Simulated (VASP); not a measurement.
**How U changes free-standing square Ir monolayer, spacing 2.74 A**

Aim: follow the moments and the gap of free-standing square Ir monolayer, spacing 2.74 A as U grows.

Calculated with VASP 6.6.1; PBE, spin-polarised from a ferromagnetic start; plane waves and PAW (Ir), in the first sound run; inputs show where later runs differ.

Most raw output is cut from this account.

## Step 1: The starting structure

The cell holds 2 atoms: 2 Ir. Cell: a = 5.480 Å, b = 2.740 Å, c = 14.000 Å, α = 90.0°, β = 90.0°, γ = 90.0°. It derives from Ir (free-standing square Ir monolayer, spacing 2.74 A), repeated 2×1×1. model lattice. Vacuum lies along c.

## Step 2: Series over U, start order fm, U 0

U penalises partly filled orbitals; repeating the run over U shows how far moments and gap depend on it.

INCAR

```
SYSTEM = Ir
PREC = Normal
ENCUT = 350
EDIFF = 1E-06
NELM = 150
ISMEAR = 0
SIGMA = 0.1
LREAL = .FALSE.
ALGO = Normal
GGA = PE
NBANDS = 18
ISPIN = 2
MAGMOM = 0.6 0.6
LMAXMIX = 4
LORBIT = 11
LWAVE = .FALSE.
LCHARG = .FALSE.
KPAR = 2
AMIX = 0.2
BMIX = 1E-04
AMIX_MAG = 0.8
BMIX_MAG = 1E-04
NEDOS = 1200
LASPH = .TRUE.
```

POSCAR

```
Ir
1.0
    5.4800000000      0.0000000000      0.0000000000
    0.0000000000      2.7400000000      0.0000000000
    0.0000000000      0.0000000000     14.0000000000
Ir
2
Direct
    0.0000000000      0.0000000000      0.5000000000
    0.5000000000      0.0000000000      0.5000000000
```

KPOINTS

```
Automatic mesh
0
Gamma
4 8 1
0 0 0
```

Potentials, in the order of the species: Ir (PBE family, release 64).

Run with:

```
$ mpirun -np 2 vasp_std
```

The job ended after 12 s (2 MPI ranks of Intel Xeon 6975P-C (Granite Rapids), shared host; peak memory 0.38 GiB; 23 s of CPU time).

This step gave:

```
electronic cycles                                 : 22
electrons                                         : 18
free energy (TOTEN)                               : -11.99 eV
energy at zero smearing                           : -11.97 eV
Fermi energy                                      : -3.882 eV
moment of the cell, from the last line of the log : 1.959 μB
metallic                                          : yes
```

Spin moment in the PAW sphere by atom:

```csv
atom,spin moment in the PAW sphere (μB)
Ir1,0.928
Ir2,0.928
```

Energy at zero smearing: -11.97207 eV.

## Step 3: Series over U, start order AFM, U 0

This step: PBE, spin-polarised from an antiferromagnetic start; plane waves and PAW (Ir) (VASP 6.6.1).

INCAR, as its differences from that of step 2:

```diff
@@ -12,3 +12,3 @@
 ISPIN = 2
-MAGMOM = 0.6 0.6
+MAGMOM = 0.6 -0.6
 LMAXMIX = 4
```

POSCAR is that of step 2.

KPOINTS is that of step 2.

Run with:

```
$ mpirun -np 2 vasp_std
```

Elapsed: 9 s, on 2 MPI ranks; peak memory 0.39 GiB; 17 s of CPU time.

Numbers from this step:

| Property | Result |
| --- | --- |
| electronic cycles | 15 |
| free energy (TOTEN) | -11.92 eV |
| energy at zero smearing | -11.90 eV |
| Fermi energy | -4.011 eV |

Spin moment in the PAW sphere by atom:

```csv
atom,spin moment in the PAW sphere (μB)
Ir1,0.535
Ir2,-0.535
```

Energy at zero smearing: -11.90075 eV.

## Step 4: Series over U, start order fm, U 2

This step: PBE, DFT+U (Ir d 2 eV), spin-polarised from a ferromagnetic start; plane waves and PAW (Ir) (VASP 6.6.1).

INCAR, as its differences from that of step 3:

```diff
@@ -12,3 +12,10 @@
 ISPIN = 2
-MAGMOM = 0.6 -0.6
+MAGMOM = 0.6 0.6
+LDAU = .TRUE.
+LDAUTYPE = 2
+LDAUL = 2
+LDAUU = 2
+LDAUJ = 0
+LDAUPRINT = 1
+LASPH = .TRUE.
 LMAXMIX = 4
@@ -23,2 +30 @@
 NEDOS = 1200
-LASPH = .TRUE.
```

POSCAR is that of step 3.

KPOINTS is that of step 3.

Run with:

```
$ mpirun -np 2 vasp_std
```

The job ended after 12 s (2 MPI ranks; peak memory 0.38 GiB).

A U on the itinerant d states of such a compound is hard to justify; it moves the bands at the Fermi level and favours large moments.

Energy at zero smearing: -8.26864 eV.

## Step 5: Series over U, start order AFM, U 2

This step: PBE, DFT+U (Ir d 2 eV), spin-polarised from an antiferromagnetic start; plane waves and PAW (Ir) (VASP 6.6.1).

INCAR, as its differences from that of step 4:

```diff
@@ -12,3 +12,3 @@
 ISPIN = 2
-MAGMOM = 0.6 0.6
+MAGMOM = 0.6 -0.6
 LDAU = .TRUE.
```

POSCAR is that of step 4.

KPOINTS is that of step 4.

Run with:

```
$ mpirun -np 2 vasp_std
```

It took 17 s on 2 MPI ranks; peak memory 0.39 GiB.

Energy at zero smearing: -7.88177 eV.

## Step 6: Series over U, start order fm, U 6

This step: PBE, DFT+U (Ir d 6 eV), spin-polarised from a ferromagnetic start; plane waves and PAW (Ir) (VASP 6.6.1).

INCAR, as its differences from that of step 5:

```diff
@@ -12,3 +12,3 @@
 ISPIN = 2
-MAGMOM = 0.6 -0.6
+MAGMOM = 0.6 0.6
 LDAU = .TRUE.
@@ -16,3 +16,3 @@
 LDAUL = 2
-LDAUU = 2
+LDAUU = 6
 LDAUJ = 0
```

POSCAR is that of step 5.

KPOINTS is that of step 5.

Run with:

```
$ mpirun -np 2 vasp_std
```

The job ended after 57 s (2 MPI ranks; peak memory 0.41 GiB).

Spin moment in the PAW sphere by atom:

```csv
atom,spin moment in the PAW sphere (μB)
Ir1,2.01
Ir2,2.01
```

Energy at zero smearing: -3.84590 eV.

## Step 7: Series over U, start order AFM, U 6

This step: PBE, DFT+U (Ir d 6 eV), spin-polarised from an antiferromagnetic start; plane waves and PAW (Ir) (VASP 6.6.1).

INCAR, as its differences from that of step 6:

```diff
@@ -12,3 +12,3 @@
 ISPIN = 2
-MAGMOM = 0.6 0.6
+MAGMOM = 0.6 -0.6
 LDAU = .TRUE.
```

POSCAR is that of step 6.

KPOINTS is that of step 6.

Run with:

```
$ mpirun -np 2 vasp_std
```

Elapsed: 37 s, on 2 MPI ranks; peak memory 0.39 GiB; 71 s of CPU time.

Spin moment in the PAW sphere by atom:

```csv
atom,spin moment in the PAW sphere (μB)
Ir1,2.30
Ir2,-2.30
```

Energy at zero smearing: -1.67790 eV.

## Step 8: Series over U, start order fm, U 6 (run 2)

This step: PBE, DFT+U (Ir d 6 eV), spin-polarised from a ferromagnetic start; plane waves and PAW (Ir) (VASP 6.6.1).

INCAR, as its differences from that of step 7:

```diff
@@ -12,8 +12,8 @@
 ISPIN = 2
-MAGMOM = 0.6 -0.6
+MAGMOM = 0.6 0.6
 LDAU = .TRUE.
-LDAUTYPE = 2
+LDAUTYPE = 1
 LDAUL = 2
 LDAUU = 6
-LDAUJ = 0
+LDAUJ = 0.5
 LDAUPRINT = 1
```

POSCAR is that of step 7.

KPOINTS is that of step 7.

Run with:

```
$ mpirun -np 2 vasp_std
```

Wall time 42 s (2 MPI ranks); peak memory 0.4 GiB; 81 s of CPU time.

Spin moment in the PAW sphere by atom:

```csv
atom,spin moment in the PAW sphere (μB)
Ir1,1.60
Ir2,1.60
```

The total moment is the log's last value; OUTCAR's line is one cycle older.

Energy at zero smearing: -4.49979 eV.

## Step 9: Series over U, start order AFM, U 6 (run 2)

This step: PBE, DFT+U (Ir d 6 eV), spin-polarised from an antiferromagnetic start; plane waves and PAW (Ir) (VASP 6.6.1).

INCAR, as its differences from that of step 8:

```diff
@@ -12,3 +12,3 @@
 ISPIN = 2
-MAGMOM = 0.6 0.6
+MAGMOM = 0.6 -0.6
 LDAU = .TRUE.
```

POSCAR is that of step 8.

KPOINTS is that of step 8.

Run with:

```
$ mpirun -np 2 vasp_std
```

The job ended after 63 s (2 MPI ranks; peak memory 0.4 GiB).

Spin moment in the PAW sphere by atom:

```csv
atom,spin moment in the PAW sphere (μB)
Ir1,2.26
Ir2,-2.26
```

Energy at zero smearing: -3.22865 eV.

## Step 10: Series over U, start order fm, U 8

This step: PBE, DFT+U (Ir d 8 eV), spin-polarised from a ferromagnetic start; plane waves and PAW (Ir) (VASP 6.6.1).

INCAR, as its differences from that of step 9:

```diff
@@ -12,8 +12,8 @@
 ISPIN = 2
-MAGMOM = 0.6 -0.6
+MAGMOM = 0.6 0.6
 LDAU = .TRUE.
-LDAUTYPE = 1
+LDAUTYPE = 2
 LDAUL = 2
-LDAUU = 6
-LDAUJ = 0.5
+LDAUU = 8
+LDAUJ = 0
 LDAUPRINT = 1
```

POSCAR is that of step 9.

KPOINTS is that of step 9.

Run with:

```
$ mpirun -np 2 vasp_std
```

The job ended after 80 s (2 MPI ranks; peak memory 0.41 GiB).

The electronic loop did not meet EDIFF within NELM cycles, so this run is left out of the comparison.

## Step 11: Series over U, start order AFM, U 8

This step: PBE, DFT+U (Ir d 8 eV), spin-polarised from an antiferromagnetic start; plane waves and PAW (Ir) (VASP 6.6.1).

INCAR, as its differences from that of step 10:

```diff
@@ -12,3 +12,3 @@
 ISPIN = 2
-MAGMOM = 0.6 0.6
+MAGMOM = 0.6 -0.6
 LDAU = .TRUE.
```

POSCAR is that of step 10.

KPOINTS is that of step 10.

Run with:

```
$ mpirun -np 2 vasp_std
```

Wall time 85 s (2 MPI ranks); peak memory 0.42 GiB.

The electronic loop did not meet EDIFF within NELM cycles, so this run is left out of the comparison.

## Step 12: Summary

This step: DFT+U series, PBE; plane waves and PAW (VASP 6.6.1).

This step runs nothing: it gathers the runs above.

Energies at different U are not comparable. U series, by row:

```csv
U (eV),J (eV),LDAUTYPE,start,energy (eV/atom),mean moment (μB),gap on the mesh (eV),pressure (GPa)
0,0,-,fm,-5.986,0.928,0,-5.987
0,0,-,afm,-5.95,0.535,0,-6.182
2,0,2,fm,-4.134,1.828,0,-4.902
2,0,2,afm,-3.941,1.313,0,-5.633
6,0,2,fm,-1.923,2.012,0,-1.976
6,0,2,afm,-0.839,2.301,0,-2.84
6,0.5,1,fm,-2.25,1.603,0,-2.489
6,0.5,1,afm,-1.614,2.261,0,-1.685
```

## Step 13: Summary of results

```yaml
u_0_ev_j_0_ev_fm_start: mean size of the moments 0.93 μB
u_0_ev_j_0_ev_afm_start: mean size of the moments 0.54 μB
u_2_ev_j_0_ev_fm_start: mean size of the moments 1.83 μB
u_2_ev_j_0_ev_afm_start: mean size of the moments 1.31 μB
u_6_ev_j_0_ev_fm_start: mean size of the moments 2.01 μB
u_6_ev_j_0_ev_afm_start: mean size of the moments 2.30 μB
u_6_ev_j_0p5_ev_fm_start: mean size of the moments 1.60 μB
u_6_ev_j_0p5_ev_afm_start: mean size of the moments 2.26 μB
```

**Reading.** For the ferromagnetic start without J, from U = 0 to 6 eV the mean moment goes from 0.93 to 2.01 μB, the cell stays metallic. A jump between neighbouring rows can also mean that the runs ended in different spin or orbital states. U acts inside the PAW spheres, so the same number means something else in a code with other projectors.

[Lines on the potential files, build, host, timing and source positions are cut from VASP's logs without a mark.]

[Logs are printed without paths, hosts, clocks, repeated set-up lines and the standing remarks that a program may print on its own settings, such as how far it seeks lower states.]

[Hosts, paths, dates, database ids (printed as entryN), source tags and the programs' standing remarks are cut or masked in the printed files.]

[Runs that stopped without an error message from VASP are left out.]

[In band tables of VASP the shares of atoms and orbitals are scaled to a sum of 1 inside the atoms' spheres.]
